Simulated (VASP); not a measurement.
A convergence study with VASP on Ru (hcp): one setting is varied, all else stays as given below, so the limit is that of these other settings.

```
CELL_PARAMETERS angstrom
      1.35500    -2.34693     0.00000
      1.35500     2.34693     0.00000
      0.00000     0.00000     4.28000
ATOMIC_POSITIONS crystal
  Ru 0.33333 0.66667 0.25000
  Ru 0.66667 0.33333 0.75000
```

The numbers are results of LDA (Ceperley-Alder, Perdew-Zunger), VASP's LDA PAW potentials (set 64) (plane waves; VASP), not measurements. The tightest run used: 550 eV cut-off, 25×25×15 Γ-centred mesh, tetrahedra with Blöchl corrections, potentials Ru_pv.

```tsv
setting	E (eV/atom)	pressure (GPa)	irreducible k-points
3×3×2 mesh	-10.2855	-4.88	6
4×4×2 mesh	-10.8148	-15.28	8
5×5×3 mesh	-10.6517	-12.51	10
6×6×4 mesh	-10.6446	-11.52	21
7×7×4 mesh	-10.6509	-11.91	24
8×8×5 mesh	-10.6867	-12.58	30
9×9×5 mesh	-10.6822	-12.42	36
10×10×6 mesh	-10.6694	-12.30	56
```

Task: These are the cheaper rows. Estimate the results at 25×25×15 mesh, and how far the last row shown lies from them.

Result: 
| quantity | tightest run | last row shown is off by |
|---|---|---|
| E (eV/atom) | -10.6761 | 0.0067 |
| pressure (GPa) | -12.38 | 0.08 |

The compound is Ru in the hcp structure. The cell was not relaxed at this level.
